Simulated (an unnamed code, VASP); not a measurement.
**Two plane-wave programs on SnSO**

```
Sn O S
1.0
     3.68083    0.00000    0.00000
    -1.84041    3.18769    0.00000
     0.00000    0.00000   32.00000
Sn O S
1 1 1
Direct
  0.00000 0.00000 0.50615
  0.33333 0.66667 0.53586
  0.66667 0.33333 0.45799
```

Change from the starting cell: biaxial strain +0.070, atoms relaxed.

Alike in both runs: task relaxation of the atoms; functional PBE; dispersion D3(BJ); k mesh 9 × 9 × 1; occupations gaussian, width 0.02 eV; no spin polarisation.

```csv
,VASP,unnamed code
version,VASP 6.6.1,unnamed code
potentials or method,"VASP PAW PBE potentials, release 64 (Sn_d, O, S)","scalar-relativistic, plane waves, PAW"
plane-wave cutoff (eV),520,420
valence electrons in the cell,26,26
```

|  | VASP | unnamed code | unnamed code less VASP |
| --- | --- | --- | --- |
| gap on the k mesh at the Fermi level, each at its own relaxed structure (eV) | 1.23 | 1.23 | 0.000 |
| energy change over the relaxation (meV/atom) | -30 | -30 | -0.5 |

The unnamed code warned: «stress_scf_threshold_loose».

Caveats: spin-orbit coupling is left out, which moves the levels of the heavy elements.

Cost of the runs:

- unnamed code: 24 s of wall time on 1 thread (processor not recorded), started by `dft run input.yaml --threads 1 --pin off --max-ram 3072MiB --backend cpu --events-out ev --progress --plain --runs-dir out`.

Each run was timed once on a host shared with other jobs, which can slow it. The unnamed code's time covers its whole relaxation, of 5 steps. The unnamed code was a development build.
